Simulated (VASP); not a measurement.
Consider the following.

```
Cr
1.0
    2.68188     0.00000     0.00000
    0.00000     2.68188     0.00000
    0.00000     0.00000     2.68188
Cr
2
Direct
  0.00000   0.00000   0.00000
  0.50000   0.50000   0.50000
```

The numbers are results of LDA (Ceperley-Alder, Perdew-Zunger), VASP's LDA PAW potentials (set 64) (plane waves; VASP), not measurements. Settings: 500 eV cut-off, 14×14×14 Γ-centred mesh, first-order Methfessel-Paxton smearing of 0.10 eV, potentials Cr_pv.

**Question.** The ions, cell shape and volume at an external pressure of 45.0 GPa are relaxed. Which structure does the run end with?

**Answer.** 
```
Cr
1.0
    2.68289     0.00000     0.00000
    0.00000     2.68289     0.00000
    0.00000     0.00000     2.68289
Cr
2
Direct
  0.00000   0.00000   0.00000
  0.50000   0.50000   0.50000
```
Space group Im-3m (229), at a tolerance of 0.03 Å.

This is non-magnetic bcc Cr in its two-atom cubic cell. This run relaxes it under an external pressure of 45 GPa, from a cell that was already close to that pressure (45.5 GPa at the first step), so the small change in the lattice constant isn't the effect of compression. Symmetry was kept, so distortions that lower it aren't found. The run is not spin-polarised, so no magnetic state was tried.
